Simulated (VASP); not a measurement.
# Si16O (a cell with a defect) in VASP: molecular dynamics with PBE+D3(BJ)

Aim: the molecular dynamics of Si16O (a cell with a defect) with PBE+D3(BJ).

Everything below comes from runs of VASP 6.6.1. Logs are shortened: lines on timing, memory, paths and dates and some standing lists are left out, and cuts for length are marked.

## (1) The cell of the first run

The cell holds a defect, 17 atoms: a = 7.679 Å, b = 7.679 Å, c = 7.679 Å, α = 60.00°, β = 60.00°, γ = 60.00°.

## (2) Molecular dynamics, PBE+D3(BJ), collinear spin, zero start

The input, INCAR:

```
PREC = Normal
ENCUT = 440
EDIFF = 1E-5
ISMEAR = -1
SIGMA = 0.02
LREAL = F
LASPH = T
NELM = 200
ALGO = Normal
ISIF = 2
LWAVE = F
LCHARG = F
ISPIN = 2
MAGMOM = 0 0 0 0 0 0 0 0 0 0 0 0 0 0 0 0 0
LORBIT = 11
GGA = PE
IVDW = 12
NBANDS = 53
IBRION = 0
NSW = 40
POTIM = 1.0
TEBEG = 900.0
TEEND = 900.0
ISYM = 0
NELMIN = 4
RANDOM_SEED = 242139 0 0
MDALGO = 3
LANGEVIN_GAMMA = 50 50
GGA_COMPAT = F
MAXMIX = 40
```

The input, KPOINTS:

```
Automatic mesh
0
Gamma
  2 2 2
```

The input, POSCAR:

```
Si16O
1.0
    0.0000000000      5.4300000000      5.4300000000
    5.4300000000      0.0000000000      5.4300000000
    5.4300000000      5.4300000000      0.0000000000
Si O
16 1
Direct
    0.0036403000     -0.0079023600      0.0045212500
    0.1469092400      0.0748801300      0.1479715200
   -0.0328326100      0.0187343100      0.5190002300
    0.1135496800      0.1303999000      0.6310736900
   -0.0069278100      0.4921463100     -0.0079998800
    0.1156786700      0.6161604600      0.1175747600
    0.0034327600      0.5037475500      0.4933105700
    0.1468994800      0.6468424900      0.5761816900
    0.5186962400      0.0187309000     -0.0318740900
    0.6303564700      0.1306904900      0.1145189200
    0.4870792300     -0.0128633500      0.4880436200
    0.6115768000      0.1111644500      0.6126925500
    0.4916914300      0.5039782400      0.0046236100
    0.5740164800      0.6472422000      0.1485147200
    0.5188525300      0.4668283100      0.5191713400
    0.6301403300      0.6136031900      0.6312725900
    0.2946906700      0.7947146800      0.2950524100
```

Potentials or basis: VASP PAW PBE potentials, release 64 (Si, O).

On the command line:

```
$ cat potpaw_PBE.64/Si/POTCAR potpaw_PBE.64/O/POTCAR > POTCAR
$ mpirun -np 1 vasp_std > vasp.out
```

OUTCAR:

```text
PREC = Normal
   ENCUT = 440
   EDIFF = 1E-5
   ISMEAR = -1
   LREAL = F
   LASPH = T
   NELM = 200
   ISIF = 2
   ISPIN = 2
   LORBIT = 11
   GGA = PE
   IVDW = 12
   IBRION = 0
   NSW = 40
   POTIM = 1.0
   TEBEG = 900.0
   ISYM = 0
   NELMIN = 4
 IVDW          = 12

 ion  position               nearest neighbor table
   1  0.004  0.992  0.005-   2 2.33  10 2.34   4 2.34   6 2.36
   2  0.147  0.075  0.148-  17 1.90   1 2.33   3 2.38   9 2.38   5 2.62
   3  0.967  0.019  0.519-  12 2.26   4 2.33   2 2.38   8 2.38
   4  0.114  0.130  0.631-   3 2.33   7 2.34   1 2.34  11 2.36
   5  0.993  0.492  0.992-   6 2.33   8 2.62   2 2.62  14 2.64
   6  0.116  0.616  0.118-   5 2.33   7 2.36   1 2.36  13 2.36
   7  0.003  0.504  0.493-   8 2.33  16 2.34   4 2.34   6 2.36
   8  0.147  0.647  0.576-  17 1.90   7 2.33   3 2.38  15 2.38   5 2.62
   9  0.519  0.019  0.968-  12 2.25  10 2.33  14 2.38   2 2.38  17 2.56
  10  0.630  0.131  0.115-   9 2.33   1 2.34  13 2.34  11 2.36
  11  0.487  0.987  0.488-  12 2.34   4 2.36  16 2.36  10 2.36
  12  0.612  0.111  0.613-   9 2.25   3 2.26  15 2.26  11 2.34
  13  0.492  0.504  0.005-  14 2.33  10 2.34  16 2.34   6 2.36
  14  0.574  0.647  0.149-  17 1.89  13 2.33  15 2.37   9 2.38   5 2.64
  15  0.519  0.467  0.519-  12 2.26  16 2.33  14 2.37   8 2.38
  16  0.630  0.614  0.631-  15 2.33   7 2.34  13 2.34  11 2.36
  17  0.295  0.795  0.295-  14 1.89   2 1.90   8 1.90   9 2.56

IMPORTANT INFORMATION: All symmetrisations will be switched off!
NOSYMM: (Re-)initialisation of all symmetry stuff for point group C_1.

----------------------------------------------------------------------------------------

                                     Primitive cell

  volume of cell :     320.2060

  direct lattice vectors                    reciprocal lattice vectors
     0.000000000  5.430000000  5.430000000    -0.092081031  0.092081031  0.092081031
     5.430000000  0.000000000  5.430000000     0.092081031 -0.092081031  0.092081031
     5.430000000  5.430000000  0.000000000     0.092081031  0.092081031 -0.092081031

  length of vectors
     7.679179644  7.679179644  7.679179644     0.159489025  0.159489025  0.159489025

  position of ions in fractional coordinates (direct lattice)
     0.003640300  0.992097640  0.004521250
     0.146909240  0.074880130  0.147971520
     0.967167390  0.018734310  0.519000230
     0.113549680  0.130399900  0.631073690
     0.993072190  0.492146310  0.992000120
     0.115678670  0.616160460  0.117574760
[... 9 lines left out ...]
     0.630140330  0.613603190  0.631272590
     0.294690670  0.794714680  0.295052410

  ion indices of the primitive-cell ions
   primitive index   ion index
                 1           1
                 2           2
                 3           3
                 4           4
                 5           5
                 6           6
[... 9 lines left out ...]
                16          16
                17          17

----------------------------------------------------------------------------------------

 KPOINTS: Automatic mesh

Automatic generation of k-mesh.
 Grid dimensions read from file:
 generate k-points for:    2    2    2

 Generating k-lattice:

  Cartesian coordinates                     Fractional coordinates (reciprocal lattice)
    -0.046040516  0.046040516  0.046040516     0.500000000  0.000000000  0.000000000
     0.046040516 -0.046040516  0.046040516     0.000000000  0.500000000  0.000000000
     0.046040516  0.046040516 -0.046040516     0.000000000  0.000000000  0.500000000

  Length of vectors
     0.079744512  0.079744512  0.079744512

  Shift w.r.t. Gamma in fractional coordinates (k-lattice)
     0.000000000  0.000000000  0.000000000

 Subroutine IBZKPT returns following result:
 ===========================================

 Found      8 irreducible k-points:

 Following reciprocal coordinates:
            Coordinates               Weight
  0.000000  0.000000  0.000000      1.000000
  0.500000  0.000000  0.000000      1.000000
  0.000000  0.500000  0.000000      1.000000
  0.000000  0.000000  0.500000      1.000000
  0.500000  0.500000  0.500000      1.000000
  0.500000  0.500000  0.000000      1.000000
  0.000000  0.500000  0.500000      1.000000
  0.500000  0.000000  0.500000      1.000000
   k-points           NKPTS =      8   k-points in BZ     NKDIM =      8   number of bands    NBANDS=     53
   number of dos      NEDOS =    301   number of ions     NIONS =     17
   total plane-waves  NPLWV =  64000
   dimension x,y,z NGX =    40 NGY =   40 NGZ =   40
   dimension x,y,z NGXF=    80 NGYF=   80 NGZF=   80
   ions per type =              16   1
   NGX,Y,Z   is equivalent  to a cutoff of   8.66,  8.66,  8.66 a.u.
   NGXF,Y,Z  is equivalent  to a cutoff of  17.32, 17.32, 17.32 a.u.
 SYSTEM =  unknown system
   PREC   = normal    normal or accurate (medium, high low for compatibility)
   ISTART =      0    job   : 0-new  1-cont  2-samecut
   ICHARG =      2    charge: 1-file 2-atom 10-const
   ISPIN  =      2    spin polarized calculation?
   LNONCOLLINEAR =      F non collinear calculations
   LSORBIT =      F    spin-orbit coupling
   LASPH  =      T    aspherical Exc in radial PAW
   ENCUT  =  440.0 eV  32.34 Ry    5.69 a.u.  13.13 13.13 13.13*2*pi/ulx,y,z
   NELM   =    200;   NELMIN=  4; NELMDL= -5     # of ELM steps
   EDIFF  = 0.1E-04   stopping-criterion for ELM
   LREAL  =      F    real-space projection
   EDIFFG = 0.1E-03   stopping-criterion for IOM
   NSW    =     40    number of steps for IOM
   IBRION =      0    ionic relax: 0-MD 1-quasi-New 2-CG
   NFREE  =      0    steps in history (QN), initial steepest desc. (CG)
   ISIF   =      2    stress and relaxation
   ISYM   =      0    0-nonsym 1-usesym 2-fastsym
   POTIM  = 1.0000    time-step for ionic-motion
   TEBEG  =  900.0;   TEEND  = 900.0 temperature during run
   PSTRESS=    0.0 pullay stress
   NELECT =      70.0000    total number of electrons
   NUPDOWN=      -1.0000    fix difference up-down
   EMIN   =  10.00;   EMAX   =-10.00  energy-range for DOS
   EFERMI =   0.00;   METHOD = LEGACY
   ISMEAR =    -1;   SIGMA  =   0.02  broadening in eV -4-tet -1-fermi 0-gaus
   EFERMI_NEDOS =   21; number of points for ismear=-14 and -15
   IALGO  =     38    algorithm
   IMIX   =      4    mixing-type and parameters
     AMIX     =   0.40;   BMIX     =  1.00
     AMIX_MAG =   1.60;   BMIX_MAG =  1.00
  volume/ion in A,a.u.               =      18.84       127.11
  Fermi-wavevector in a.u.,A,eV,Ry     =   0.986199  1.863645 13.232857  0.972588
  Thomas-Fermi vector in A             =   2.117562
   LORBIT       =     11    0 simple, 1 ext, 2 COOP (PROOUT), +10 PAW based schemes
   GGA     = PE    functional components
   LHFCALC =     F    Hartree Fock is set to
   AEXX    =    0.0000 exact exchange contribution
   IVDW    =    12    specifies the selected vdW correction
   LEPSILON=     F    determine dielectric tensor
   LRPA    =     F    only Hartree local field effects (RPA)
 molecular dynamics for ions
 spin polarized calculation
  energy-cutoff  :      440.00
  volume of cell :      320.21
 maximum number of plane-waves:      6754
   NGX = 27   NGY = 27   NGZ = 27

--------------------------------------- Ionic step        1  -------------------------------------------

 number of electron      69.9999977 magnetization      -0.0000017

 number of electron      69.9999977 magnetization       0.0000004

 Free energy of the ion-electron system (eV)
  ---------------------------------------------------
  ext. energy  EPLUGINS =         0.00000000
  ---------------------------------------------------
  free energy    TOTEN  =       -90.48151561 eV

  energy without entropy =      -90.48047662  energy(sigma->0) =      -90.48099612

------------------------ aborting loop because EDIFF is reached ----------------------------------------

 Edisp (eV)   -5.30458

 E8    (eV) :    -2.1798
[... 180 lines left out ...]
  ENERGY OF THE ELECTRON-ION-THERMOSTAT SYSTEM (eV)
  ---------------------------------------------------
% ion-electron   TOTEN  =       -95.739780  see above
  kinetic energy EKIN   =         1.966562
  kin. lattice  EKIN_LAT=         0.000000  (temperature  894.94 K)
  nose potential ES     =         0.000000
  nose kinetic   EPS    =         0.000000
  ---------------------------------------------------
  total energy   ETOTAL =       -93.773218 eV

[... ionic steps 4 to 37 ...]

--------------------------------------- Ionic step       38  -------------------------------------------

 number of electron      70.0000014 magnetization      -0.0000001

 number of electron      70.0000014 magnetization       0.0000019
[... 131 lines left out ...]
 number of electron      69.9999991 magnetization      -0.0000050

 number of electron      69.9999991 magnetization       0.0000012

 Free energy of the ion-electron system (eV)
  ---------------------------------------------------
  ext. energy  EPLUGINS =         0.00000000
  ---------------------------------------------------
  free energy    TOTEN  =       -89.18214743 eV

  energy without entropy =      -89.17842439  energy(sigma->0) =      -89.18028591

 E-fermi :   6.3178     XC(G=0):  -9.5615

 val. band max:        6.2752822555   @ k =   0.0000   0.0000   0.0000
 cond. band min:       6.3586582499   @ k =   0.5000   0.5000   0.5000
 fundamental gap:      0.0833759943
 Fermi energy:         6.3178156786

 spin component 1

 k-point     1 :       0.0000    0.0000    0.0000
  band No.  band energies     occupation
      1     -14.1900      1.00000
      2      -5.8088      1.00000
      3      -4.4574      1.00000
      4      -4.0867      1.00000
      5      -3.8854      1.00000
      6      -3.2274      1.00000
[... 389 lines left out ...]
     46      10.1533      0.00000
     47      10.3416      0.00000
 Fermi energy:         6.3178156786

 spin component 2

 k-point     1 :       0.0000    0.0000    0.0000
  band No.  band energies     occupation
      1     -14.1901      1.00000
      2      -5.8088      1.00000
      3      -4.4574      1.00000
      4      -4.0867      1.00000
      5      -3.8855      1.00000
      6      -3.2274      1.00000
[... 389 lines left out ...]
     46      10.1533      0.00000
     47      10.3416      0.00000
 [bands above 47 left out]

------------------------ aborting loop because EDIFF is reached ----------------------------------------

 Edisp (eV)   -5.30927

 E8    (eV) :    -2.1814
[... 46 lines left out ...]
  ENERGY OF THE ELECTRON-ION-THERMOSTAT SYSTEM (eV)
  ---------------------------------------------------
% ion-electron   TOTEN  =       -94.491421  see above
  kinetic energy EKIN   =         1.531155
  kin. lattice  EKIN_LAT=         0.000000  (temperature  696.79 K)
  nose potential ES     =         0.000000
  nose kinetic   EPS    =         0.000000
  ---------------------------------------------------
  total energy   ETOTAL =       -92.960266 eV

 total charge

# of ion       s       p       d       tot
------------------------------------------
    1        0.746   0.935   0.000   1.680
    2        0.744   0.873   0.000   1.617
    3        0.768   0.992   0.000   1.761
    4        0.745   0.941   0.000   1.687
    5        0.818   0.779   0.000   1.597
    6        0.748   0.950   0.000   1.698
[... 9 lines left out ...]
   16        0.741   0.968   0.000   1.710
   17        1.610   3.440   0.000   5.050
--------------------------------------------------
tot         13.699  18.359   0.000  32.058

 magnetization (x)

# of ion       s       p       d       tot
------------------------------------------
    1        0.000   0.000   0.000   0.000
    2        0.000   0.000   0.000   0.000
    3        0.000  -0.000   0.000   0.000
    4       -0.000  -0.000   0.000  -0.000
    5        0.000   0.000   0.000   0.000
    6       -0.000  -0.000   0.000  -0.000
[... 9 lines left out ...]
   16        0.000   0.000   0.000   0.000
   17        0.000  -0.000   0.000   0.000
--------------------------------------------------
tot          0.000   0.000   0.000   0.000
```

It took 25 min on 1 thread of Intel Xeon 6975P-C (Granite Rapids), shared host; peak memory 0.61 GiB.

Results:

```
Valence electrons inside the program's atomic spheres : Si 1.68, 1.62, 1.76, 1.69, 1.60, 1.70, 1.71, 1.61, 1.72, 1.80, 1.65 (each value once); O 5.05
Dispersion energy per atom                            : -0.312 eV
```

Step by step:
```tsv
step	potential energy change (eV)	largest force (eV/Å)	pressure (GPa)	volume (Å³)	temperature (K)
1	0.0000	0.0651	1.40	320.21	878
2	0.0113	0.3276	1.39	320.21	930
3	0.0463	0.6453	1.40	320.21	895
4	0.0959	0.8919	1.42	320.21	790
5	0.1576	1.1486	1.44	320.21	709
6	0.2266	1.3761	1.48	320.21	622
7	0.2964	1.5142	1.51	320.21	634
8	0.3742	1.6006	1.54	320.21	705
9	0.4575	1.6493	1.57	320.21	681
10	0.5399	1.7325	1.61	320.21	661
11	0.6324	1.9156	1.70	320.21	683
12	0.7247	2.1048	1.76	320.21	680
13	0.8056	2.2355	1.81	320.21	658
14	0.8705	2.3382	1.84	320.21	642
15	0.9334	2.4447	1.89	320.21	685
16	1.0017	2.5280	1.93	320.21	696
17	1.0583	2.5763	1.98	320.21	696
18	1.0939	2.5870	2.01	320.21	719
19	1.1115	2.5726	2.01	320.21	736
20	1.1210	2.5505	1.97	320.21	741
21	1.1264	2.5207	1.95	320.21	776
22	1.1401	2.4895	1.93	320.21	813
23	1.1569	2.5104	1.90	320.21	796
24	1.1683	2.7511	1.90	320.21	775
25	1.1644	2.9503	1.88	320.21	785
26	1.1456	3.1016	1.86	320.21	782
27	1.1267	3.1722	1.83	320.21	771
28	1.1335	3.2776	1.83	320.21	756
29	1.1313	3.3099	1.84	320.21	712
30	1.1405	3.3598	1.86	320.21	712
31	1.1544	3.3803	1.88	320.21	723
32	1.1691	3.3935	1.90	320.21	729
33	1.1914	3.3885	1.92	320.21	773
34	1.2187	3.3548	1.96	320.21	764
35	1.2439	3.3586	1.98	320.21	807
36	1.2564	3.3651	2.02	320.21	821
37	1.2641	3.3817	2.03	320.21	727
38	1.2834	3.4300	2.06	320.21	653
39	1.2889	3.4167	2.06	320.21	668
40	1.2947	3.3474	2.10	320.21	697
```

Caveat: the k points lie up to 0.50 Å⁻¹ apart; the cutoff is under 1.25 times the usual one of these potentials, so pressure, stress and relaxed cells hold a basis-set (Pulay) error.
